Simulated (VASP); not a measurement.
Method: PBE GGA, VASP's PBE PAW potentials (set 64) (plane waves; VASP).

A VASP calculation is set up with these files.

KPOINTS:
```
Automatic
0
Gamma
 10 6 1
0 0 0
```

### INCAR
```
SYSTEM = Nb(211) slab
PREC = Normal
ENCUT = 400
EDIFF = 1E-6
NELM = 100
ALGO = Normal
LREAL = .FALSE.
LASPH = .TRUE.
ISMEAR = 1
SIGMA = 0.1
GGA = PE
LMAXMIX = 4
LWAVE = .FALSE.
LCHARG = .FALSE.
NELMIN = 4
LDIPOL = .TRUE.
IDIPOL = 3
DIPOL = 0.5 0.5 0.5
LVHAR = .TRUE.
LORBIT = 11
```

### POSCAR
```
Nb(211) slab
1
    2.8653409868     0.0000000000     0.0000000000
    0.0000000000     4.6790822083     0.0000000000
    0.0000000000     0.0000000000    29.8972198556
Nb
11
Direct
  0.3029990477   0.5000000000   0.2796022026
  0.6757295734   0.0000000000   0.3187217324
  0.9978760578   0.5000000000   0.3634123815
  0.3341994891   0.0000000000   0.4098829456
  0.6805882325   0.5000000000   0.4538493645
  0.0000000000   0.0000000000   0.5000000000
  0.3194117675   0.5000000000   0.5461506355
  0.6658005109   1.0000000000   0.5901170544
  0.0021239422   0.5000000000   0.6365876185
  0.3242704266   0.0000000000   0.6812782676
  0.6970009523   0.5000000000   0.7203977974
```

POTCAR, in this order: Nb_sv (PBE.64 set). Program: vasp_std. Read from the step before: WAVECAR.

What VASP printed:

**OSZICAR**
```
       N       E                     dE             d eps       ncg     rms          rms(c)
DAV:   1    -0.108342962328E+03   -0.10834E+03   -0.15543E-03  6304   0.203E-01    0.112E-01
DAV:   2    -0.108371357840E+03   -0.28396E-01   -0.67715E-02  6504   0.133E+00    0.859E-01
DAV:   3    -0.108342327929E+03    0.29030E-01   -0.55025E-02  6520   0.113E+00    0.809E-02
DAV:   4    -0.108342373742E+03   -0.45813E-04   -0.28738E-03  6056   0.192E-01    0.134E-02
DAV:   5    -0.108342397203E+03   -0.23462E-04   -0.23472E-04  5904   0.561E-02    0.885E-03
DAV:   6    -0.108342396480E+03    0.72392E-06   -0.31538E-05  5928   0.287E-02    0.490E-03
DAV:   7    -0.108342396238E+03    0.24122E-06   -0.21872E-06  3480   0.815E-03
   1 F= -.10834240E+03 E0= -.10834062E+03  d E =-.534137E-02
```

### OUTCAR
```
------------------------ aborting loop because EDIFF is reached ----------------------------------------
  FORCE on cell =-STRESS in cart. coord.  units (eV):
  Direction    XX          YY          ZZ          XY          YZ          ZX
  --------------------------------------------------------------------------------------
  Total       -5.5719174     -4.2542906     -1.4985677      0.0000000      0.0000000      0.5783368
  in kB      -22.2713972    -17.0047380     -5.9898943      0.0000000      0.0000000      2.3116582
  external PRESSURE =     -15.0886765 kB  Pullay stress =       0.0000000 kB
  volume of cell :      400.84
      direct lattice vectors                 reciprocal lattice vectors
     2.865340987  0.000000000  0.000000000     0.348998602  0.000000000  0.000000000
     0.000000000  4.679082208  0.000000000     0.000000000  0.213717126  0.000000000
     0.000000000  0.000000000 29.897219856     0.000000000  0.000000000  0.033447926
 POSITION                                       TOTAL-FORCE (eV/Angst)
 -----------------------------------------------------------------------------------
      0.86820      2.33954      8.35933        -0.002120      0.000000      0.019370
      1.93620      0.00000      9.52889        -0.019655      0.000000      0.015286
      2.85926      2.33954     10.86502        -0.016370      0.000000      0.002757
      0.95760      0.00000     12.25436        -0.026785     -0.000000     -0.000000
      1.95012      2.33954     13.56883        -0.016529      0.000000      0.000685
      0.00000      0.00000     14.94861        -0.000000      0.000000      0.000000
      0.91522      2.33954     16.32839         0.016529      0.000000     -0.000685
      1.90775      0.00000     17.64286         0.026785      0.000000      0.000000
      0.00609      2.33954     19.03220         0.016370      0.000000     -0.002757
      0.92915      0.00000     20.36833         0.019655      0.000000     -0.015286
      1.99715      2.33954     21.53789         0.002120      0.000000     -0.019370
 -----------------------------------------------------------------------------------
    total drift:                                0.000000      0.000000      0.000000
  FREE ENERGIE OF THE ION-ELECTRON SYSTEM (eV)
  ---------------------------------------------------
  free  energy   TOTEN  =      -108.3423962383 eV

  energy  without entropy=     -108.3370548671  energy(sigma->0) =     -108.34061578

 total charge

# of ion       s       p       d       tot
------------------------------------------
    1        2.229   5.928   2.612  10.769
    2        2.218   5.987   2.503  10.708
    3        2.220   6.005   2.534  10.760
    4        2.219   6.002   2.492  10.713
    5        2.218   5.998   2.502  10.717
    6        2.217   5.995   2.520  10.732
    7        2.218   5.998   2.502  10.717
    8        2.219   6.002   2.492  10.713
    9        2.220   6.005   2.534  10.760
   10        2.218   5.987   2.503  10.708
   11        2.229   5.928   2.612  10.769
--------------------------------------------------
tot         24.425  65.834  27.806 118.064
```
(Selected blocks of OUTCAR.)

The cell is a thin slab with vacuum, built from Nb (bcc): (211) face.
